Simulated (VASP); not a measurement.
# Sc3MoSeS (an interface model) in VASP: relaxation of the atoms with PBEsol+D3(BJ)

Aim: the relaxation of the atoms of Sc3MoSeS (an interface model) with PBEsol+D3(BJ).

All numbers are computed with VASP 6.6.1; they aren't measurements. Logs are shortened: lines on timing, memory, paths and dates and some standing lists are left out, and cuts for length are marked.

## (1) The structure

The cell holds a interface, 6 atoms: a = 3.217 Å, b = 3.217 Å, c = 25.108 Å, α = 90.00°, β = 90.00°, γ = 120.00°.

The cell was built by a generator and needn't be a form met in nature.

## (2) Relaxation of the atoms, PBEsol+D3(BJ)

File INCAR:

```
SYSTEM = Sc3MoSeS
  ALGO = Fast
  DIPOL = 0.5 0.5 0.518
  EDIFF = 1E-6
  EDIFFG = -0.02
  ENCUT = 520
  GGA = PS
  IBRION = 2
  IDIPOL = 3
  ISIF = 2
  ISMEAR = 1
  IVDW = 12
  KPAR = 2
  LASPH = .True.
  LCHARG = .False.
  LDIPOL = .True.
  LREAL = .False.
  LWAVE = .False.
  NELM = 120
  NSW = 90
  PREC = Accurate
  SIGMA = 0.1
```

File KPOINTS:

```
k-points
0
Gamma
  12 12 1
  0 0 0
```

File POSCAR:

```
Sc3MoSeS
1.0
    1.6087444800      2.7864272000      0.0000000000
   -3.2174889600      0.0000000000      0.0000000000
    0.0000000000      0.0000000000     25.1082626300
Sc S Mo Se
3 1 1 1
Selective dynamics
Direct
    0.3333330000      0.6666670000      0.2787926900  F F F
    0.6666670000      0.3333330000      0.3785260400  T T T
    0.3333330000      0.6666670000      0.4782594000  T T T
    0.3333330000      0.6666670000      0.5937592300  T T T
    1.0000000000      0.0000000000      0.6546953400  T T T
    0.3333330000      0.6666670000      0.7212073100  T T T
```

Potentials or basis: VASP PAW PBE potentials, release 64 (Sc_sv, S, Mo_sv, Se).

On the command line:

```bash
$ cat potpaw_PBE.64/Sc_sv/POTCAR potpaw_PBE.64/S/POTCAR potpaw_PBE.64/Mo_sv/POTCAR potpaw_PBE.64/Se/POTCAR > POTCAR
$ mpirun -np 2 vasp_std > vasp.out
```

OUTCAR:

```text
SYSTEM = Sc3MoSeS
   EDIFF = 1E-6
   EDIFFG = -0.02
   ENCUT = 520
   GGA = PS
   IBRION = 2
   ISIF = 2
   ISMEAR = 1
   IVDW = 12
   LASPH = .True.
   LREAL = .False.
   NELM = 120
   NSW = 90
   PREC = Accurate
 IVDW          = 12

 ion  position               nearest neighbor table
   1  0.333  0.667  0.279-   2 3.12   2 3.12   2 3.12
   2  0.667  0.333  0.379-   1 3.12   1 3.12   3 3.12   3 3.12   1 3.12   3 3.12
   3  0.333  0.667  0.478-   4 2.90   2 3.12   2 3.12   2 3.12
   4  0.333  0.667  0.594-   5 2.41   5 2.41   5 2.41   3 2.90
   5  0.000  0.000  0.655-   4 2.41   4 2.41   4 2.41   6 2.50   6 2.50   6 2.50
   6  0.333  0.667  0.721-   5 2.50   5 2.50   5 2.50

  LATTYP: Found a hexagonal cell.
 ALAT       =     3.2174889810
 C/A-ratio  =     7.8036825544

  Lattice vectors:

 A1 = (   1.6087444800,   2.7864272000,   0.0000000000)
 A2 = (  -3.2174889600,   0.0000000000,   0.0000000000)
 A3 = (   0.0000000000,   0.0000000000,  25.1082626300)

Analysis of symmetry for initial positions (statically):
=====================================================================
 Subroutine PRICEL returns:
 Original cell was already a primitive cell.

 Routine SETGRP: Setting up the symmetry group for a
 hexagonal supercell.

 Subroutine GETGRP returns: Found  6 space group operations
 (whereof  6 operations were pure point group operations)
 out of a pool of 24 trial point group operations.

The static configuration has the point symmetry C_3v.

Analysis of symmetry for dynamics (positions and initial velocities):
=====================================================================
 Subroutine PRICEL returns:
 Original cell was already a primitive cell.

 Routine SETGRP: Setting up the symmetry group for a
 hexagonal supercell.

 Subroutine GETGRP returns: Found  6 space group operations
 (whereof  6 operations were pure point group operations)
 out of a pool of 24 trial point group operations.

The dynamic configuration has the point symmetry C_3v.

Analysis of constrained symmetry for selective dynamics:
=====================================================================
 Subroutine PRICEL returns:
 Original cell was already a primitive cell.

 Routine SETGRP: Setting up the symmetry group for a
 hexagonal supercell.

 Subroutine GETGRP returns: Found  6 space group operations
 (whereof  6 operations were pure point group operations)
 out of a pool of 24 trial point group operations.

The constrained configuration has the point symmetry C_3v.

 Subroutine INISYM returns: Found  6 space group operations
 (whereof  6 operations are pure point group operations),
 and found     1 'primitive' translations

----------------------------------------------------------------------------------------

                                     Primitive cell

  volume of cell :     225.1031

  direct lattice vectors                    reciprocal lattice vectors
     1.608744480  2.786427200  0.000000000     0.000000000  0.358882514  0.000000000
    -3.217488960  0.000000000  0.000000000    -0.310801377  0.179441257  0.000000000
     0.000000000  0.000000000 25.108262630     0.000000000  0.000000000  0.039827527

  length of vectors
     3.217488981  3.217488960 25.108262630     0.358882514  0.358882517  0.039827527

  position of ions in fractional coordinates (direct lattice)
     0.333333000  0.666667000  0.278792690
     0.666667000  0.333333000  0.378526040
     0.333333000  0.666667000  0.478259400
     0.333333000  0.666667000  0.593759230
     0.000000000  0.000000000  0.654695340
     0.333333000  0.666667000  0.721207310

  ion indices of the primitive-cell ions
   primitive index   ion index
                 1           1
                 2           2
                 3           3
                 4           4
                 5           5
                 6           6

----------------------------------------------------------------------------------------

 KPOINTS: k-points

Automatic generation of k-mesh.
 Grid dimensions read from file:
 generate k-points for:   12   12    1

 Generating k-lattice:

  Cartesian coordinates                     Fractional coordinates (reciprocal lattice)
     0.000000000  0.029906876  0.000000000     0.083333333  0.000000000  0.000000000
    -0.025900115  0.014953438  0.000000000    -0.000000000  0.083333333  0.000000000
     0.000000000  0.000000000  0.039827527     0.000000000  0.000000000  1.000000000

  Length of vectors
     0.029906876  0.029906876  0.039827527

  Shift w.r.t. Gamma in fractional coordinates (k-lattice)
     0.000000000  0.000000000  0.000000000

 Subroutine IBZKPT returns following result:
 ===========================================

 Found     19 irreducible k-points:

 Following reciprocal coordinates:
            Coordinates               Weight
  0.000000  0.000000  0.000000      1.000000
  0.083333  0.000000  0.000000      6.000000
  0.166667  0.000000  0.000000      6.000000
  0.250000  0.000000  0.000000      6.000000
  0.333333  0.000000  0.000000      6.000000
  0.416667  0.000000  0.000000      6.000000
[... 11 lines left out ...]
  0.333333  0.250000  0.000000     12.000000
  0.333333  0.333333  0.000000      2.000000
   k-points           NKPTS =     19   k-points in BZ     NKDIM =     19   number of bands    NBANDS=     35
   number of dos      NEDOS =    301   number of ions     NIONS =      6
   total plane-waves  NPLWV = 110592
   dimension x,y,z NGX =    24 NGY =   24 NGZ =  192
   dimension x,y,z NGXF=    48 NGYF=   48 NGZF=  384
   ions per type =               3   1   1   1
   NGX,Y,Z   is equivalent  to a cutoff of  12.40, 12.40, 12.71 a.u.
   NGXF,Y,Z  is equivalent  to a cutoff of  24.80, 24.80, 25.43 a.u.
 SYSTEM =  Sc3MoSeS
   PREC   = accura    normal or accurate (medium, high low for compatibility)
   ISTART =      0    job   : 0-new  1-cont  2-samecut
   ICHARG =      2    charge: 1-file 2-atom 10-const
   ISPIN  =      1    spin polarized calculation?
   LNONCOLLINEAR =      F non collinear calculations
   LSORBIT =      F    spin-orbit coupling
   LASPH  =      T    aspherical Exc in radial PAW
   ENCUT  =  520.0 eV  38.22 Ry    6.18 a.u.   5.98  5.98 46.68*2*pi/ulx,y,z
   NELM   =    120;   NELMIN=  2; NELMDL= -5     # of ELM steps
   EDIFF  = 0.1E-05   stopping-criterion for ELM
   LREAL  =      F    real-space projection
   EDIFFG = -.2E-01   stopping-criterion for IOM
   NSW    =     90    number of steps for IOM
   IBRION =      2    ionic relax: 0-MD 1-quasi-New 2-CG
   NFREE  =      1    steps in history (QN), initial steepest desc. (CG)
   ISIF   =      2    stress and relaxation
   ISYM   =      2    0-nonsym 1-usesym 2-fastsym
   POTIM  = 0.5000    time-step for ionic-motion
   TEBEG  =    0.0;   TEEND  =   0.0 temperature during run
   PSTRESS=    0.0 pullay stress
   NELECT =      59.0000    total number of electrons
   NUPDOWN=      -1.0000    fix difference up-down
   EMIN   =  10.00;   EMAX   =-10.00  energy-range for DOS
   EFERMI =   0.00;   METHOD = LEGACY
   ISMEAR =     1;   SIGMA  =   0.10  broadening in eV -4-tet -1-fermi 0-gaus
   EFERMI_NEDOS =   21; number of points for ismear=-14 and -15
   IALGO  =     68    algorithm
   IMIX   =      4    mixing-type and parameters
     AMIX     =   0.40;   BMIX     =  1.00
     AMIX_MAG =   1.60;   BMIX_MAG =  1.00
  volume/ion in A,a.u.               =      37.52       253.18
  Fermi-wavevector in a.u.,A,eV,Ry     =   1.047687  1.979842 14.934418  1.097649
  Thomas-Fermi vector in A             =   2.182578
   LORBIT       =      0    0 simple, 1 ext, 2 COOP (PROOUT), +10 PAW based schemes
   GGA     = PS    functional components
   LHFCALC =     F    Hartree Fock is set to
   AEXX    =    0.0000 exact exchange contribution
   IVDW    =    12    specifies the selected vdW correction
   LEPSILON=     F    determine dielectric tensor
   LRPA    =     F    only Hartree local field effects (RPA)
 conjugate gradient relaxation of ions
 non-spin polarized calculation
 RMM-DIIS sequential band-by-band and
 Methfessel and Paxton  Order N= 1 SIGMA  =   0.10
  energy-cutoff  :      520.00
  volume of cell :      225.10
 maximum number of plane-waves:      6126
 NGX is ok and might be reduce to    24
   NGX = 11   NGY = 11   NGZ = 93

--------------------------------------- Ionic step        1  -------------------------------------------

 number of electron      58.9999994 magnetization

 Free energy of the ion-electron system (eV)
  ---------------------------------------------------
  ext. energy  EPLUGINS =         0.00000000
  ---------------------------------------------------
  free energy    TOTEN  =       -41.33102715 eV

  energy without entropy =      -41.33350538  energy(sigma->0) =      -41.33185323

------------------------ aborting loop because EDIFF is reached ----------------------------------------

 Edisp (eV)   -2.03020

 E8    (eV) :    -1.3973
[... 117 lines left out ...]
  FREE ENERGIE OF THE ION-ELECTRON SYSTEM (eV)
  ---------------------------------------------------
  free  energy   TOTEN  =       -43.4045415882 eV

  energy  without entropy=      -43.4062913171  energy(sigma->0) =      -43.40512483

 dipolmoment           0.000000      0.000000     -0.066228 electrons x Angstroem

 vacuum level on the upper side and lower side of the slab       (xc-potential included)        -0.034        -0.690

[... ionic steps 4 to 32 ...]

--------------------------------------- Ionic step       33  -------------------------------------------

 number of electron      58.9999991 magnetization

------------------------ aborting loop because EDIFF is reached ----------------------------------------
[... 83 lines left out ...]
--------------------------------------- Ionic step       35  -------------------------------------------

 number of electron      58.9999991 magnetization

 dipolmoment           0.000000      0.000000      0.028935 electrons x Angstroem

 Free energy of the ion-electron system (eV)
  ---------------------------------------------------
  ext. energy  EPLUGINS =         0.00000000
  ---------------------------------------------------
  free energy    TOTEN  =       -41.41404534 eV

  energy without entropy =      -41.41652375  energy(sigma->0) =      -41.41487148

 E-fermi :   1.6244     XC(G=0):  -6.3987

 val. band max:        1.5962029291   @ k =   0.1667   0.1667   0.0000
 cond. band min:       1.6247630589   @ k =   0.1667   0.0833   0.0000
 fundamental gap:      0.0285601298
 Fermi energy:         1.6243890841

 k-point     1 :       0.0000    0.0000    0.0000
  band No.  band energies     occupation
      1     -60.3663      2.00000
      2     -47.7176      2.00000
      3     -47.5608      2.00000
      4     -47.1081      2.00000
      5     -34.5821      2.00000
      6     -34.3515      2.00000
[... 711 lines left out ...]
     34       2.1766     -0.00000
     35       2.3812     -0.00000

------------------------ aborting loop because EDIFF is reached ----------------------------------------

 vacuum level on the upper side and lower side of the slab       (xc-potential included)         0.183        -0.483

 Edisp (eV)   -2.08187

 E8    (eV) :    -1.4337

  FORCE on cell =-STRESS in cart. coord.  units (eV):
  Direction    XX          YY          ZZ          XY          YZ          ZX
  --------------------------------------------------------------------------------------
  -------------------------------------------------------------------------------------
  Total      -1.80593    -1.80593    -0.31899     0.00000    -0.00000     0.00000
  in kB     -12.85375   -12.85375    -2.27044     0.00000    -0.00000     0.00000
  external pressure =       -9.33 kB  Pullay stress =        0.00 kB
[... 21 lines left out ...]
  FREE ENERGIE OF THE ION-ELECTRON SYSTEM (eV)
  ---------------------------------------------------
  free  energy   TOTEN  =       -43.4959110181 eV

  energy  without entropy=      -43.4983894315  energy(sigma->0) =      -43.49673716

 reached required accuracy - stopping structural energy minimisation

 vacuum level on the upper side and lower side of the slab         5.612         4.907
```

Wall time 47 min (2 MPI ranks of Intel Xeon Platinum 8488C (Sapphire Rapids), shared host); peak memory 0.53 GiB.

Results:

```yaml
Free_energy: -43.4959 eV
Energy_gained_by_relaxing: 22.4 meV/atom
Ionic_steps: 35
Band_gap_on_the_k_mesh: none (metal or under the smearing width)
Dispersion_energy_per_atom: -0.347 eV
```

Step by step:
```tsv
step	energy change (eV)	largest force (eV/Å)	pressure (GPa)
1	0.0000	0.6896	-1.12
2	-0.0356	0.4455	-1.75
3	-0.0433	0.5848	-2.18
4	-0.0647	0.3791	-2.20
5	-0.0695	0.6208	-2.19
6	-0.0855	0.4253	-2.03
7	-0.0962	0.1712	-1.78
8	-0.0964	0.2065	-1.73
9	-0.0998	0.1828	-1.66
10	-0.1023	0.1988	-1.54
11	-0.1024	0.2356	-1.50
12	-0.1049	0.2206	-1.54
13	-0.1056	0.2313	-1.56
14	-0.1074	0.2405	-1.64
15	-0.1075	0.2435	-1.66
16	-0.1095	0.2428	-1.64
17	-0.1139	0.2466	-1.54
18	-0.1161	0.2544	-1.34
19	-0.1164	0.2524	-1.39
20	-0.1180	0.2449	-1.33
21	-0.1204	0.2320	-1.14
22	-0.1221	0.2173	-1.09
23	-0.1247	0.1893	-0.95
24	-0.1222	0.5264	-0.66
25	-0.1250	0.2683	-0.87
26	-0.1261	0.2554	-0.87
27	-0.1290	0.2177	-0.86
28	-0.1326	0.1421	-0.84
29	-0.1302	0.2081	-0.78
30	-0.1333	0.1546	-0.81
31	-0.1341	0.0715	-0.89
32	-0.1344	0.0429	-0.95
33	-0.1345	0.0326	-0.95
34	-0.1346	0.0404	-0.96
35	-0.1347	0.0232	-0.93
```

Final structure:
```
Sc S Mo Se
1.0
     1.60874    2.78643    0.00000
    -3.21749    0.00000    0.00000
     0.00000    0.00000   25.10826
Sc S Mo Se
3 1 1 1
Direct
  0.33333 0.66667 0.27879
  0.66667 0.33333 0.37732
  0.33333 0.66667 0.47700
  0.33333 0.66667 0.58011
  0.00000 0.00000 0.64185
  0.33333 0.66667 0.70938
```

Caveat: the PAW data sets were made with another functional, which shifts forces and pressure a little.
